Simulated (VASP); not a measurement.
# FeIrO4 (C2/m) in VASP: single point with PBEsol

Aim: the single point of FeIrO4 with PBEsol.

Everything below comes from runs of VASP 6.6.1. Logs are shortened: lines on timing, memory, paths and dates and some standing lists are left out, and cuts for length are marked.

### 1 Starting point

It takes space group C2/m (No. 12, monoclinic). The conventional cell has a = 9.283 Å, b = 5.657 Å, c = 4.580 Å, α = 90.00°, β = 91.99°, γ = 90.00°. Around O (site symmetry m) lie 1 Fe at 1.77 Å and 2 Ir at 2.02 Å. O (site symmetry 1) is surrounded by 2 Fe at 1.88 to 1.99 Å and 1 Ir at 1.89 Å. O (site symmetry m) has 1 Fe at 1.92 Å and 2 Ir at 2.10 Å as nearest neighbours. Fe (site symmetry m) is surrounded by 6 O at 1.77 to 1.99 Å. Ir (site symmetry 2) is surrounded by 6 O at 1.89 to 2.10 Å.

The cell was built by a generator and needn't be a form met in nature.

### 2 Single point, PBEsol

Input file INCAR:

```
ALGO     = Fast           # electronic algorithm
EDIFF    = 1E-6           # SCF threshold, eV
ENCUT    = 520            # plane-wave cutoff, eV
GGA      = PS             # functional
ISIF     = 2              # what is computed and relaxed
ISMEAR   = 0              # smearing method
LASPH    = True           # aspherical terms in the spheres
LCHARG   = False          # write CHGCAR
LREAL    = False          # projectors in reciprocal space
LWAVE    = False          # write WAVECAR
NBANDS   = 53             # bands
NELM     = 100            # most SCF steps
PREC     = Accurate       # precision mode
SIGMA    = 0.0645         # smearing width, eV
```

Input file KPOINTS:

```
k-points
0
Gamma
  5 5 5
```

Input file POSCAR:

```
FeIrO4
1.0
    4.6415082300      2.8286572000      0.0000000000
    4.6415082300     -2.8286572000      0.0000000000
    0.1590417200      0.0000000000     -4.5771310600
O Fe Ir
8 2 2
Direct
    0.1249000000      0.1249000000      0.2180000000
    0.8751000000      0.8751000000      0.7820000000
    0.3786000000      0.9180000000      0.7067000000
    0.0820000000      0.6214000000      0.2933000000
    0.6214000000      0.0820000000      0.2933000000
    0.9180000000      0.3786000000      0.7067000000
    0.4104000000      0.4104000000      0.7550000000
    0.5896000000      0.5896000000      0.2450000000
    0.2530000000      0.2530000000      0.4950000000
    0.7470000000      0.7470000000      0.5050000000
    0.7737000000      0.2263000000      0.0000000000
    0.2263000000      0.7737000000      0.0000000000
```

Potentials or basis: VASP PAW PBE potentials, release 64 (O, Fe, Ir).

On the command line:

```sh
> cat potpaw_PBE.64/O/POTCAR potpaw_PBE.64/Fe/POTCAR potpaw_PBE.64/Ir/POTCAR > POTCAR
> mpirun -np 1 vasp_std > vasp.out
```

OUTCAR:

```text
EDIFF = 1E-6
   ENCUT = 520
   GGA = PS
   ISIF = 2
   ISMEAR = 0
   LASPH = True
   LREAL = False
   NELM = 100
   PREC = Accurate

 ion  position               nearest neighbor table
   1  0.125  0.125  0.218-   9 1.77  11 2.02  12 2.02
   2  0.875  0.875  0.782-  10 1.77  11 2.02  12 2.02
   3  0.379  0.918  0.707-   9 1.88  12 1.89  10 1.99
   4  0.082  0.621  0.293-  10 1.88  12 1.89   9 1.99
   5  0.621  0.082  0.293-  10 1.88  11 1.89   9 1.99
   6  0.918  0.379  0.707-   9 1.88  11 1.89  10 1.99
   7  0.410  0.410  0.755-   9 1.92  11 2.10  12 2.10
   8  0.590  0.590  0.245-  10 1.92  11 2.10  12 2.10
   9  0.253  0.253  0.495-   1 1.77   3 1.88   6 1.88   7 1.92   4 1.99   5 1.99  10 2.83  10 2.83

  10  0.747  0.747  0.505-   2 1.77   4 1.88   5 1.88   8 1.92   6 1.99   3 1.99   9 2.83   9 2.83

  11  0.774  0.226  0.000-   5 1.89   6 1.89   1 2.02   2 2.02   7 2.10   8 2.10  12 2.56  12 3.10

  12  0.226  0.774  0.000-   3 1.89   4 1.89   1 2.02   2 2.02   7 2.10   8 2.10  11 2.56  11 3.10

  LATTYP: Found a base centered monoclinic cell.
 ALAT       =     9.2830164600
 B/A-ratio  =     0.6094263028
 C/A-ratio  =     0.4933626220
 COS(beta)  =    -0.0347260751

  Lattice vectors:

 A1 = (  -4.6415082300,  -2.8286572000,   0.0000000000)
 A2 = (  -4.6415082300,   2.8286572000,   0.0000000000)
 A3 = (   0.1590417200,   0.0000000000,  -4.5771310600)

Analysis of symmetry for initial positions (statically):
=====================================================================
 Subroutine PRICEL returns:
 Original cell was already a primitive cell.

 Routine SETGRP: Setting up the symmetry group for a
 base centered monoclinic supercell.

 Subroutine GETGRP returns: Found  4 space group operations
 (whereof  4 operations were pure point group operations)
 out of a pool of  4 trial point group operations.

The static configuration has the point symmetry C_2h.

Analysis of symmetry for dynamics (positions and initial velocities):
=====================================================================
 Subroutine PRICEL returns:
 Original cell was already a primitive cell.

 Routine SETGRP: Setting up the symmetry group for a
 base centered monoclinic supercell.

 Subroutine GETGRP returns: Found  4 space group operations
 (whereof  4 operations were pure point group operations)
 out of a pool of  4 trial point group operations.

The dynamic configuration has the point symmetry C_2h.

 Subroutine INISYM returns: Found  4 space group operations
 (whereof  4 operations are pure point group operations),
 and found     1 'primitive' translations

----------------------------------------------------------------------------------------

                                     Primitive cell

  volume of cell :     120.1885

  direct lattice vectors                    reciprocal lattice vectors
     4.641508230  2.828657200  0.000000000     0.107723605  0.176762317  0.003743076
     4.641508230 -2.828657200  0.000000000     0.107723605 -0.176762317  0.003743076
     0.159041720  0.000000000 -4.577131060     0.000000000  0.000000000 -0.218477467

  length of vectors
     5.435522073  5.435522073  4.579893340     0.207034544  0.207034544  0.218477467

  position of ions in fractional coordinates (direct lattice)
     0.124900000  0.124900000  0.218000000
     0.875100000  0.875100000  0.782000000
     0.378600000  0.918000000  0.706700000
     0.082000000  0.621400000  0.293300000
     0.621400000  0.082000000  0.293300000
     0.918000000  0.378600000  0.706700000
     0.410400000  0.410400000  0.755000000
     0.589600000  0.589600000  0.245000000
     0.253000000  0.253000000  0.495000000
     0.747000000  0.747000000  0.505000000
     0.773700000  0.226300000  0.000000000
     0.226300000  0.773700000  0.000000000

  ion indices of the primitive-cell ions
   primitive index   ion index
                 1           1
                 2           2
                 3           3
                 4           4
                 5           5
                 6           6
                 7           7
                 8           8
                 9           9
                10          10
                11          11
                12          12

----------------------------------------------------------------------------------------

 KPOINTS: k-points

Automatic generation of k-mesh.
 Grid dimensions read from file:
 generate k-points for:    5    5    5

 Generating k-lattice:

  Cartesian coordinates                     Fractional coordinates (reciprocal lattice)
     0.021544721  0.035352463  0.000748615     0.200000000  0.000000000 -0.000000000
     0.021544721 -0.035352463  0.000748615     0.000000000  0.200000000 -0.000000000
     0.000000000  0.000000000 -0.043695493     0.000000000  0.000000000  0.200000000

  Length of vectors
     0.041406909  0.041406909  0.043695493

  Shift w.r.t. Gamma in fractional coordinates (k-lattice)
     0.000000000  0.000000000  0.000000000

 Subroutine IBZKPT returns following result:
 ===========================================

 Found     39 irreducible k-points:

 Following reciprocal coordinates:
            Coordinates               Weight
  0.000000  0.000000  0.000000      1.000000
  0.200000  0.000000 -0.000000      4.000000
  0.400000  0.000000  0.000000      4.000000
  0.200000  0.200000 -0.000000      2.000000
  0.400000  0.200000  0.000000      4.000000
 -0.400000  0.200000 -0.000000      4.000000
[... 16 lines left out ...]
 -0.200000 -0.400000  0.200000      4.000000
 -0.200000 -0.200000  0.200000      2.000000
 [... further k-points ...]
   k-points           NKPTS =     39   k-points in BZ     NKDIM =     39   number of bands    NBANDS=     53
   number of dos      NEDOS =    301   number of ions     NIONS =     12
   total plane-waves  NPLWV =  57600
   dimension x,y,z NGX =    40 NGY =   40 NGZ =   36
   dimension x,y,z NGXF=    80 NGYF=   80 NGZF=   72
   ions per type =               8   2   2
   NGX,Y,Z   is equivalent  to a cutoff of  12.23, 12.23, 13.07 a.u.
   NGXF,Y,Z  is equivalent  to a cutoff of  24.47, 24.47, 26.14 a.u.
 SYSTEM =  unknown system
   PREC   = accura    normal or accurate (medium, high low for compatibility)
   ISTART =      0    job   : 0-new  1-cont  2-samecut
   ICHARG =      2    charge: 1-file 2-atom 10-const
   ISPIN  =      1    spin polarized calculation?
   LNONCOLLINEAR =      F non collinear calculations
   LSORBIT =      F    spin-orbit coupling
   LASPH  =      T    aspherical Exc in radial PAW
   ENCUT  =  520.0 eV  38.22 Ry    6.18 a.u.  10.11 10.11  8.52*2*pi/ulx,y,z
   NELM   =    100;   NELMIN=  2; NELMDL= -5     # of ELM steps
   EDIFF  = 0.1E-05   stopping-criterion for ELM
   LREAL  =      F    real-space projection
   EDIFFG = 0.1E-04   stopping-criterion for IOM
   NSW    =      0    number of steps for IOM
   IBRION =     -1    ionic relax: 0-MD 1-quasi-New 2-CG
   NFREE  =      0    steps in history (QN), initial steepest desc. (CG)
   ISIF   =      2    stress and relaxation
   ISYM   =      2    0-nonsym 1-usesym 2-fastsym
   POTIM  = 0.5000    time-step for ionic-motion
   TEBEG  =    0.0;   TEEND  =   0.0 temperature during run
   PSTRESS=    0.0 pullay stress
   NELECT =      82.0000    total number of electrons
   NUPDOWN=      -1.0000    fix difference up-down
   EMIN   =  10.00;   EMAX   =-10.00  energy-range for DOS
   EFERMI =   0.00;   METHOD = LEGACY
   ISMEAR =     0;   SIGMA  =   0.06  broadening in eV -4-tet -1-fermi 0-gaus
   EFERMI_NEDOS =   21; number of points for ismear=-14 and -15
   IALGO  =     68    algorithm
   IMIX   =      4    mixing-type and parameters
     AMIX     =   0.40;   BMIX     =  1.00
     AMIX_MAG =   1.60;   BMIX_MAG =  1.00
  volume/ion in A,a.u.               =      10.02        67.59
  Fermi-wavevector in a.u.,A,eV,Ry     =   1.441203  2.723479 28.260203  2.077066
  Thomas-Fermi vector in A             =   2.559862
   LORBIT       =      0    0 simple, 1 ext, 2 COOP (PROOUT), +10 PAW based schemes
   GGA     = PS    functional components
   LHFCALC =     F    Hartree Fock is set to
   AEXX    =    0.0000 exact exchange contribution
   IVDW    =     0    specifies the selected vdW correction
   LEPSILON=     F    determine dielectric tensor
   LRPA    =     F    only Hartree local field effects (RPA)
 non-spin polarized calculation
 RMM-DIIS sequential band-by-band and
 Gauss-broadening in eV      SIGMA  =   0.06
  energy-cutoff  :      520.00
  volume of cell :      120.19
 maximum number of plane-waves:      3270
   NGX = 21   NGY = 21   NGZ = 17

 number of electron      82.0000010 magnetization

 Free energy of the ion-electron system (eV)
  ---------------------------------------------------
  ext. energy  EPLUGINS =         0.00000000
  ---------------------------------------------------
  free energy    TOTEN  =       -89.18031638 eV

  energy without entropy =      -89.15323456  energy(sigma->0) =      -89.16677547

 E-fermi :   4.8656     XC(G=0): -12.1627

 val. band max:        4.8646157515   @ k =   0.4000   0.4000   0.0000
 cond. band min:       4.8747925264   @ k =  -0.4000  -0.4000   0.4000
 fundamental gap:      0.0101767749
 Fermi energy:         4.8655565832

 k-point     1 :       0.0000    0.0000    0.0000
  band No.  band energies     occupation
      1     -15.7286      2.00000
      2     -14.6893      2.00000
      3     -14.1835      2.00000
      4     -14.1261      2.00000
      5     -13.5838      2.00000
      6     -13.5117      2.00000
[... 45 lines left out ...]
     52       9.3474      0.00000
     53      10.8336      0.00000

 k-point     2 :       0.2000    0.0000   -0.0000
  band No.  band energies     occupation
      1     -15.6059      2.00000
      2     -14.7094      2.00000
      3     -14.2033      2.00000
      4     -14.1616      2.00000
      5     -13.6380      2.00000
      6     -13.5366      2.00000
[... 45 lines left out ...]
     52       9.1896      0.00000
     53      11.0842      0.00000

 k-point     3 :       0.4000    0.0000    0.0000
  band No.  band energies     occupation
      1     -15.3014      2.00000
      2     -14.8402      2.00000
      3     -14.3411      2.00000
      4     -14.1566      2.00000
      5     -13.6992      2.00000
      6     -13.5767      2.00000
[... 45 lines left out ...]
     52       9.0871      0.00000
     53      12.0221      0.00000
[... 1065 lines left out ...]
 k-point    23 :      -0.2000   -0.4000    0.2000
  band No.  band energies     occupation
      1     -15.2460      2.00000
      2     -14.7656      2.00000
      3     -14.2620      2.00000
      4     -14.2380      2.00000
      5     -13.9639      2.00000
      6     -13.5279      2.00000
[... 45 lines left out ...]
     52       8.5198      0.00000
     53      12.5337      0.00000

 k-point    24 :      -0.2000   -0.2000    0.2000
  band No.  band energies     occupation
      1     -15.4519      2.00000
      2     -14.7051      2.00000
      3     -14.1655      2.00000
      4     -14.1565      2.00000
      5     -13.9905      2.00000
      6     -13.4681      2.00000
[... 45 lines left out ...]
     52       8.5867      0.00000
     53      11.8648      0.00000

 [... further k-points ...]

------------------------ aborting loop because EDIFF is reached ----------------------------------------

  FORCE on cell =-STRESS in cart. coord.  units (eV):
  Direction    XX          YY          ZZ          XY          YZ          ZX
  --------------------------------------------------------------------------------------
  -------------------------------------------------------------------------------------
  Total       -6.6069990     -4.2225784     -6.1492352      0.0000000      0.0000000      2.6778028
  in kB      -88.0748753    -56.2892574    -81.9726357      0.0000000      0.0000000     35.6965616
  external PRESSURE =     -75.4455895 kB  Pullay stress =       0.0000000 kB

 VOLUME and BASIS-vectors are now :
 -----------------------------------------------------------------------------
  energy-cutoff  :      520.00
  volume of cell :      120.19
      direct lattice vectors                 reciprocal lattice vectors
     4.641508230  2.828657200  0.000000000     0.107723605  0.176762317  0.003743076
     4.641508230 -2.828657200  0.000000000     0.107723605 -0.176762317  0.003743076
     0.159041720  0.000000000 -4.577131060     0.000000000  0.000000000 -0.218477467

 POSITION                                       TOTAL-FORCE (eV/Angst)
 -----------------------------------------------------------------------------------
      1.19412      0.00000     -0.99781        -1.452643      0.000000      1.156554
      8.24794      0.00000     -3.57932         1.452643      0.000000     -1.156554
      6.13057     -1.52578     -3.23466         1.696016      0.931926      1.509803
      3.31148     -1.52578     -1.34247        -1.696016      0.931926     -1.509803
      3.31148      1.52578     -1.34247        -1.696016     -0.931926     -1.509803
      6.13057      1.52578     -3.23466         1.696016     -0.931926      1.509803
      3.92983      0.00000     -3.45573         0.416180      0.000000     -1.580185
      5.51223      0.00000     -1.12140        -0.416180      0.000000      1.580185
      2.42733      0.00000     -2.26568         0.488288      0.000000     -1.343082
      7.01473      0.00000     -2.31145        -0.488288      0.000000      1.343082
      4.64151      1.54841      0.00000        -0.000000     -2.877089      0.000000
      4.64151     -1.54841      0.00000         0.000000      2.877089      0.000000
 -----------------------------------------------------------------------------------
    total drift:                               -0.000000     -0.000000      0.000000

  FREE ENERGIE OF THE ION-ELECTRON SYSTEM (eV)
  ---------------------------------------------------
  free  energy   TOTEN  =       -89.1803163785 eV

  energy  without entropy=      -89.1532345555  energy(sigma->0) =      -89.16677547
```

Wall time 7.3 min (1 thread of Intel Xeon Platinum 8375C at 2.90GHz (Ice Lake), shared host); peak memory 0.36 GiB.

Results:

* Free energy: -89.1803 eV
* Pressure: -7.5 GPa
* Largest force: 2.877 eV/Å
* Band gap on the k mesh: none (metal or under the smearing width)

Forces on the atoms (eV/Å):
```
O   -1.453  0.000  1.157
O    1.453  0.000 -1.157
O    1.696  0.932  1.510
O   -1.696  0.932 -1.510
O   -1.696 -0.932 -1.510
O    1.696 -0.932  1.510
O    0.416  0.000 -1.580
O   -0.416  0.000  1.580
Fe   0.488  0.000 -1.343
Fe  -0.488  0.000  1.343
Ir   0.000 -2.877  0.000
Ir   0.000  2.877  0.000
```

Levels at points of the mesh, in eV from the Fermi level:
```
           k point  band 39  band 40  band 41  band 42  band 43  band 44
(0.00, 0.00, 0.00)    -1.16    -0.21     0.02     0.14     0.35     0.52
```

Caveat: the PAW data sets were made with another functional, which shifts forces and pressure a little; the run has no spin polarisation; semilocal functionals often make such compounds metallic where correlation or magnetic order opens a gap, which also shifts bond lengths. The run has no spin-orbit coupling, so splittings on Ir are missing.
